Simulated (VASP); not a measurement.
Output of a VASP run:

**OSZICAR**
```
       N       E                     dE             d eps       ncg     rms          rms(c)
DAV:   1     0.297234958517E+03    0.29723E+03   -0.18462E+04  9704   0.136E+03
DAV:   2    -0.114803790507E+02   -0.30872E+03   -0.29855E+03  8648   0.380E+02
DAV:   3    -0.277554067615E+02   -0.16275E+02   -0.15737E+02 10318   0.937E+01
DAV:   4    -0.281317239924E+02   -0.37632E+00   -0.37482E+00  9192   0.138E+01
DAV:   5    -0.281391019030E+02   -0.73779E-02   -0.73761E-02  9974   0.232E+00    0.149E+01
DAV:   6    -0.296000646022E+02   -0.14610E+01   -0.35437E+01  9121   0.578E+01    0.199E+01
DAV:   7    -0.262394968143E+02    0.33606E+01   -0.14118E+01  8758   0.405E+01    0.606E+00
DAV:   8    -0.263398116738E+02   -0.10031E+00   -0.77928E-01  8845   0.480E+00    0.294E+00
DAV:   9    -0.263308971138E+02    0.89146E-02   -0.19709E-01  9159   0.367E+00    0.128E+00
DAV:  10    -0.263343412958E+02   -0.34442E-02   -0.16393E-02  9059   0.915E-01    0.764E-01
DAV:  11    -0.263354475221E+02   -0.11062E-02   -0.19717E-03  9881   0.373E-01    0.393E-01
DAV:  12    -0.263356339494E+02   -0.18643E-03   -0.11162E-03  9599   0.292E-01    0.167E-01
DAV:  13    -0.263356155454E+02    0.18404E-04   -0.15741E-04  9258   0.933E-02    0.114E-01
DAV:  14    -0.263356435054E+02   -0.27960E-04   -0.13631E-04  9466   0.990E-02    0.349E-02
DAV:  15    -0.263356448008E+02   -0.12954E-05   -0.81120E-06  8625   0.248E-02    0.104E-02
DAV:  16    -0.263356442428E+02    0.55802E-06   -0.66560E-07  9584   0.567E-03    0.156E-03
DAV:  17    -0.263356441024E+02    0.14034E-06   -0.70909E-08  4614   0.198E-03    0.200E-03
DAV:  18    -0.263356441899E+02   -0.87460E-07   -0.19633E-08  4399   0.111E-03
   1 F= -.26335644E+02 E0= -.26336062E+02  d E =0.125457E-02  mag=     6.2403
```

**OUTCAR**
```
------------------------ aborting loop because EDIFF is reached ----------------------------------------
  FORCE on cell =-STRESS in cart. coord.  units (eV):
  Direction    XX          YY          ZZ          XY          YZ          ZX
  --------------------------------------------------------------------------------------
  Total       -0.4828692      0.7916308      0.0704499      0.0000000      0.0000000      0.0000000
  in kB       -9.5923497     15.7259977      1.3995107      0.0000000      0.0000000      0.0000000
  external PRESSURE =       2.5110529 kB  Pullay stress =       0.0000000 kB
  volume of cell :       80.65
      direct lattice vectors                 reciprocal lattice vectors
     2.039707043 -3.532876311  0.000000000     0.245133242 -0.141527740  0.000000000
     2.039707043  3.532876311  0.000000000     0.245133242  0.141527740  0.000000000
     0.000000000  0.000000000  5.596143307     0.000000000  0.000000000  0.178694495
 POSITION                                       TOTAL-FORCE (eV/Angst)
 -----------------------------------------------------------------------------------
      0.00000      0.00000      2.79807         0.000000     -0.352738     -0.042521
      0.00000      0.00000      0.00000         0.000000     -0.352738      0.042521
      2.03971      1.17763      1.39904         0.000000     -0.044391     -0.000000
      2.03971     -1.27763      4.19711         0.000000      0.749866     -0.000000
 -----------------------------------------------------------------------------------
    total drift:                               -0.000000     -0.000026     -0.000000
  FREE ENERGIE OF THE ION-ELECTRON SYSTEM (eV)
  ---------------------------------------------------
  free  energy   TOTEN  =       -26.3356441899 eV

  energy  without entropy=      -26.3368987571  energy(sigma->0) =      -26.33606238

 total charge

# of ion       s       p       d       tot
------------------------------------------
    1        0.286   6.233   5.083  11.602
    2        0.286   6.233   5.083  11.602
    3        1.133   1.288   0.050   2.471
    4        1.133   1.290   0.050   2.474
--------------------------------------------------
tot          2.837  15.045  10.267  28.150

 magnetization (x)

# of ion       s       p       d       tot
------------------------------------------
    1        0.033   0.026   3.114   3.173
    2        0.033   0.026   3.114   3.173
    3        0.005  -0.136   0.006  -0.125
    4        0.005  -0.136   0.006  -0.125
--------------------------------------------------
tot          0.077  -0.220   6.240   6.097
```
(Selected blocks of OUTCAR.)

File POSCAR:
```
MnSb
1
    2.0397070431    -3.5328763107    -0.0000000000
    2.0397070431     3.5328763107     0.0000000000
   -0.0000000000     0.0000000000     5.5961433072
Mn Sb
2 2
Direct
  0.0000000000   0.0000000000   0.5000000000
  0.0000000000   0.0000000000   0.0000000000
  0.3333330000   0.6666670000   0.2500000000
  0.6808197740   0.3191802260   0.7500000000
```

Problem. Write an INCAR and KPOINTS that could have produced this output.

Solution. This is not unique; one that fits is the input of the run itself, PBE GGA, plane waves, VASP's PBE PAW potentials (set 64).

**INCAR**
```
ALGO = Normal
EDIFF = 1E-7
ENCUT = 480
GGA = PE
ISIF = 2
ISMEAR = 1
ISPIN = 2
LASPH = .True.
LCHARG = .False.
LMAXMIX = 4
LORBIT = 10
LREAL = .False.
LWAVE = .False.
MAGMOM = 3.2 3.2 -0.1 -0.1
NELM = 100
PREC = Accurate
SIGMA = 0.1
SYSTEM = MnSb
```

**KPOINTS**
```
Automatic mesh
0
Gamma
8 8 6
0 0 0
```

POTCAR, in this order: Mn_pv Sb (PBE.64 set). Program: vasp_std.

The compound is MnSb in the NiAs type structure. This cell was strained or had an atom moved on purpose.
